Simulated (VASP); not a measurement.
Input for VASP

### POSCAR
```
VN
1
    0.0000000000     3.9116790000     3.9116790000
    3.9116790000     0.0000000000     3.9116790000
    3.9116790000     3.9116790000     0.0000000000
V N
1 1
Direct
  0.0000000000   0.0000000000   0.0000000000
  0.5000000000   0.5000000000   0.5000000000
```

File KPOINTS:
```
Automatic mesh
0
Gamma
4 4 4
0 0 0
```

### INCAR
```
SYSTEM = VN
PREC = Accurate
ENCUT = 520
EDIFF = 1E-6
NELM = 100
ALGO = Normal
LREAL = .FALSE.
LASPH = .TRUE.
ISMEAR = 1
SIGMA = 0.1
GGA = PE
LMAXMIX = 4
LWAVE = .FALSE.
LCHARG = .FALSE.
ISIF = 2
```

POTCAR, in this order: V_sv N (PBE.64 set). Program: vasp_std.

The run wrote:

standard output:
```
...
 LDA part: xc-table for (Slater+PW92), standard interpolation
 POSCAR, INCAR and KPOINTS ok, starting setup
 WAVECAR not read
 entering main loop
       N       E                     dE             d eps       ncg     rms          rms(c)
DAV:   1     0.849146908653E+02    0.84915E+02   -0.86079E+03   280   0.116E+03
DAV:   2     0.523064004622E+00   -0.84392E+02   -0.82217E+02   233   0.280E+02
DAV:   3    -0.152298233591E+02   -0.15753E+02   -0.15569E+02   330   0.736E+01
DAV:   4    -0.159097928276E+02   -0.67997E+00   -0.67938E+00   241   0.119E+01
DAV:   5    -0.159376704186E+02   -0.27878E-01   -0.27867E-01   324   0.244E+00    0.238E+01
DAV:   6    -0.754010386800E+02   -0.59463E+02   -0.60063E+02   336   0.781E+01    0.736E+01
DAV:   7    -0.637655942366E+01    0.69024E+02   -0.26860E+02   278   0.914E+01    0.229E+01
DAV:   8    -0.593915191908E+01    0.43741E+00   -0.46942E+01   342   0.131E+01    0.123E+01
DAV:   9    -0.588132017493E+01    0.57832E-01   -0.15944E+00   290   0.611E+00    0.125E+01
DAV:  10    -0.487306729490E+01    0.10083E+01   -0.15256E+00   354   0.319E+00    0.755E+00
DAV:  11    -0.559640189093E+01   -0.72333E+00   -0.45339E+00   324   0.547E+00    0.178E+01
DAV:  12    -0.456231007490E+01    0.10341E+01   -0.31406E+00   333   0.363E+00    0.309E+00
DAV:  13    -0.500952832015E+01   -0.44722E+00   -0.82280E-01   362   0.353E+00    0.145E+01
DAV:  14    -0.452725855259E+01    0.48227E+00   -0.39311E-01   309   0.274E+00    0.573E+00
DAV:  15    -0.459282553152E+01   -0.65567E-01   -0.28247E-02   276   0.798E-01    0.831E+00
DAV:  16    -0.446790486859E+01    0.12492E+00   -0.28319E-01   324   0.171E+00    0.983E-01
DAV:  17    -0.455838298043E+01   -0.90478E-01   -0.91195E-02   372   0.109E+00    0.694E+00
DAV:  18    -0.449685045073E+01    0.61533E-01   -0.30036E-01   324   0.175E+00    0.311E+00
DAV:  19    -0.448504855778E+01    0.11802E-01   -0.78435E-02   361   0.102E+00    0.254E+00
DAV:  20    -0.447558074088E+01    0.94678E-02   -0.45290E-02   325   0.813E-01    0.118E+00
DAV:  21    -0.447438604237E+01    0.11947E-02   -0.51466E-03   334   0.351E-01    0.512E-01
DAV:  22    -0.447689260740E+01   -0.25066E-02   -0.55818E-03   343   0.334E-01    0.105E+00
DAV:  23    -0.447505910639E+01    0.18335E-02   -0.77404E-04   326   0.195E-01    0.602E-01
DAV:  24    -0.447616315345E+01   -0.11040E-02   -0.86977E-04   312   0.200E-01    0.106E+00
DAV:  25    -0.447307524148E+01    0.30879E-02   -0.54140E-03   347   0.387E-01    0.218E-01
DAV:  26    -0.447304775548E+01    0.27486E-04   -0.90903E-04   303   0.215E-01    0.902E-02
DAV:  27    -0.447309036289E+01   -0.42607E-04   -0.18565E-04   264   0.114E-01    0.502E-02
DAV:  28    -0.447321873045E+01   -0.12837E-03   -0.16034E-04   322   0.710E-02    0.224E-01
DAV:  29    -0.447326903609E+01   -0.50306E-04   -0.27827E-05   362   0.268E-02    0.262E-01
DAV:  30    -0.447311538594E+01    0.15365E-03   -0.69268E-05   345   0.389E-02    0.668E-02
DAV:  31    -0.447311740207E+01   -0.20161E-05   -0.69533E-06   232   0.217E-02    0.364E-02
DAV:  32    -0.447311749503E+01   -0.92959E-07   -0.17167E-06   160   0.632E-03

 -----------------------------------------------------------------------------
|                                                                             |
|           W    W    AA    RRRRR   N    N  II  N    N   GGGG   !!!           |
|           W    W   A  A   R    R  NN   N  II  NN   N  G    G  !!!           |
|           W    W  A    A  R    R  N N  N  II  N N  N  G       !!!           |
|           W WW W  AAAAAA  RRRRR   N  N N  II  N  N N  G  GGG   !            |
|           WW  WW  A    A  R   R   N   NN  II  N   NN  G    G                |
|           W    W  A    A  R    R  N    N  II  N    N   GGGG   !!!           |
|                                                                             |
|     Your highest band is occupied at some k-points! Unless you are          |
|     performing a calculation for an insulator or semiconductor, without     |
|     unoccupied bands, you have included TOO FEW BANDS!! Please increase     |
|     the parameter NBANDS in file INCAR to ensure that the highest band      |
|     is unoccupied at all k-points. It is always recommended to include      |
|     a few unoccupied bands to accelerate the convergence of                 |
|     molecular-dynamics runs (even for insulators or semiconductors),        |
|     since the presence of unoccupied bands improves wavefunction            |
|     prediction and helps to suppress 'band-crossings'.                      |
|                                                                             |
 -----------------------------------------------------------------------------

   1 F= -.44731175E+01 E0= -.44642255E+01  d E =-.266760E-01
```

### OUTCAR
```
------------------------ aborting loop because EDIFF is reached ----------------------------------------
  FORCE on cell =-STRESS in cart. coord.  units (eV):
  Direction    XX          YY          ZZ          XY          YZ          ZX
  --------------------------------------------------------------------------------------
  Total       -5.1440107     -5.1440107     -5.1440107     -0.0000000      0.0000000      0.0000000
  in kB      -68.8482376    -68.8482376    -68.8482376     -0.0000000      0.0000000      0.0000000
  external PRESSURE =     -68.8482376 kB  Pullay stress =       0.0000000 kB
  volume of cell :      119.71
      direct lattice vectors                 reciprocal lattice vectors
     0.000000000  3.911679000  3.911679000    -0.127822349  0.127822349  0.127822349
     3.911679000  0.000000000  3.911679000     0.127822349 -0.127822349  0.127822349
     3.911679000  3.911679000  0.000000000     0.127822349  0.127822349 -0.127822349
  FREE ENERGIE OF THE ION-ELECTRON SYSTEM (eV)
  ---------------------------------------------------
  free  energy   TOTEN  =        -4.4731174950 eV

  energy  without entropy=       -4.4464415125  energy(sigma->0) =       -4.46422550
```
(Selected blocks of OUTCAR.)

Problem. Read input and log: which fault does this run have?
A) POTIM is too large for the ionic optimiser
B) NELM is too small, so the electronic loop ends before EDIFF is met
C) the lattice was typed in bohr, and VASP reads ångström
D) one atom is typed twice, on or next to the same site

Solution. C, the lattice was typed in bohr, and VASP reads ångström. The run ends without an error. Against the sound run, the energy per atom (σ→0) rises by 7.416 eV/atom; the pressure falls by 2.37 GPa; the volume increases by 570 %.

To mend it, correct POSCAR, correct KPOINTS.
### POSCAR
```
VN
1
    0.0000000000     2.0700000000     2.0700000000
    2.0700000000     0.0000000000     2.0700000000
    2.0700000000     2.0700000000     0.0000000000
V N
1 1
Direct
  0.0000000000   0.0000000000   0.0000000000
  0.5000000000   0.5000000000   0.5000000000
```
File KPOINTS:
```
Automatic mesh
0
Gamma
11 11 11
0 0 0
```
The mended run (PBE GGA, plane waves, VASP's PBE PAW potentials (set 64)) converges, and its OSZICAR ends with
```
   1 F= -.19296447E+02 E0= -.19296492E+02  d E =0.135300E-03
```

The compound is VN in the rock salt structure, which distorts at low temperature. The cell was not relaxed at this level. The run is not spin-polarised, so no magnetic state was tried. VASP warned that the highest band is occupied, so more bands are needed.
